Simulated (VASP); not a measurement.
Data:

```
CELL_PARAMETERS angstrom
      4.73153     0.00000     0.00000
      0.00000     4.73153     0.00000
      0.00000     0.00000     4.73153
ATOMIC_POSITIONS crystal
  Si 0.16233 0.33767 0.66233
  Si 0.66233 0.16233 0.33767
  Si 0.83767 0.83767 0.83767
  Si 0.33767 0.66233 0.16233
  Ru 0.87048 0.62952 0.37048
  Ru 0.37048 0.87048 0.62952
  Ru 0.12952 0.12952 0.12952
  Ru 0.62952 0.37048 0.87048
```

These are PBE GGA, VASP's PBE PAW potentials (set 64) (plane waves; VASP 6.6.1) values and carry that method's errors. Run with 480 eV cut-off, 8×8×8 Γ-centred mesh, Gaussian smearing of 0.050 eV, potentials Si Ru_pv.

Each row applies one change to this cell, which was relaxed at other settings and keeps the small stress of the first row; at a fixed cut-off the stress holds a Pulay part, so it need not integrate to ΔE exactly. Stress is in GPa, positive when the cell is compressed; gaps are those on the k-mesh, and 0.00 means metallic.

```csv
change,ΔE (meV/atom),σxx,σyy,σzz,"largest shear component, with its sign (GPa)",largest force (eV/Å),gap (eV)
none,0.0,0.58,0.58,0.58,0.00,0.007,0.23
isotropic strain of +0.5 % with the ions relaxed,1.2,-2.49,-2.49,-2.49,0.00,0.000,0.22
isotropic strain of -0.5 % with the ions relaxed,2.7,3.82,3.82,3.82,0.00,0.000,0.24
isotropic strain of +1.0 % with the ions relaxed,6.0,-5.25,-5.25,-5.25,0.00,0.001,0.21
isotropic strain of -1.0 % with the ions relaxed,9.6,7.40,7.40,7.40,0.00,0.001,0.25
isotropic strain of +1.5 % with the ions relaxed,14.2,-7.78,-7.78,-7.78,0.00,0.001,0.20
isotropic strain of -1.5 % with the ions relaxed,20.9,11.30,11.30,11.30,0.00,0.004,0.26
isotropic strain of +2.0 % with the ions relaxed,25.6,-10.09,-10.09,-10.09,0.00,0.002,0.18
isotropic strain of -2.0 % with the ions relaxed,37.0,15.51,15.51,15.51,0.00,0.002,0.26
isotropic strain of +2.5 % with the ions relaxed,40.0,-12.20,-12.20,-12.20,0.00,0.003,0.17
isotropic strain of -2.5 % with the ions relaxed,58.1,20.09,20.09,20.09,0.00,0.003,0.26
isotropic strain of +3.0 % with the ions relaxed,57.2,-14.12,-14.12,-14.12,0.00,0.004,0.16
isotropic strain of -3.0 % with the ions relaxed,84.6,25.02,25.02,25.02,0.00,0.002,0.27
```

Failed runs are left out, and for metals the shear rows, which the mesh's noise covers.

The compound is RuSi in the B20 structure.
